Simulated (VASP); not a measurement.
OSZICAR of a VASP run on Fe (bcc):

### OSZICAR
```
       N       E                     dE             d eps       ncg     rms          rms(c)
DAV:   1     0.167815862449E+02    0.16782E+02   -0.41085E+03  7204   0.105E+03
DAV:   2    -0.893459364402E+01   -0.25716E+02   -0.24284E+02  7057   0.130E+02
DAV:   3    -0.926451615601E+01   -0.32992E+00   -0.32878E+00  8025   0.203E+01
DAV:   4    -0.926602704394E+01   -0.15109E-02   -0.15108E-02  7728   0.129E+00
DAV:   5    -0.926604212332E+01   -0.15079E-04   -0.15079E-04  7593   0.113E-01    0.108E+01
DAV:   6    -0.833315160139E+01    0.93289E+00   -0.14948E+01  7423   0.606E+01    0.649E+00
DAV:   7    -0.822976247695E+01    0.10339E+00   -0.12318E+00  7411   0.167E+01    0.344E+00
DAV:   8    -0.822451641954E+01    0.52461E-02   -0.12230E-02  8565   0.894E-01    0.140E+00
DAV:   9    -0.821822083565E+01    0.62956E-02   -0.11191E-02  8738   0.815E-01    0.394E-01
DAV:  10    -0.821809927931E+01    0.12156E-03   -0.11063E-03  7312   0.480E-01    0.114E-01
DAV:  11    -0.821815525418E+01   -0.55975E-04   -0.25363E-04  7485   0.187E-01    0.493E-02
DAV:  12    -0.821815543646E+01   -0.18228E-06   -0.14385E-05  7485   0.609E-02    0.113E-02
DAV:  13    -0.821815662369E+01   -0.11872E-05   -0.12784E-06  7226   0.126E-02    0.891E-03
DAV:  14    -0.821815554954E+01    0.10742E-05   -0.57032E-07  7335   0.103E-02    0.248E-03
DAV:  15    -0.821815549587E+01    0.53663E-07   -0.46391E-08  3561   0.241E-03
   1 F= -.82181555E+01 E0= -.82182877E+01  d E =0.396517E-03  mag=     2.2752
```

Task: Which electronic solver shows in the log?

Result: It is blocked Davidson (ALGO = Normal, or the opening steps of other solvers). The INCAR had ALGO = Normal.

Task: How was spin treated?

Result: Collinear spin (ISPIN = 2): the summary line carries one mag value, 2.28 μB in the cell.

Task: Can the final energy be trusted as converged?

Result: The run converged. It stopped with EDIFF = 1E-7, NELM = 100 (PBE GGA, plane waves, VASP's PBE PAW potentials (set 64)).

The compound is Fe in the bcc structure. This cell is one point of a volume scan, at 1.06 of the reference volume.
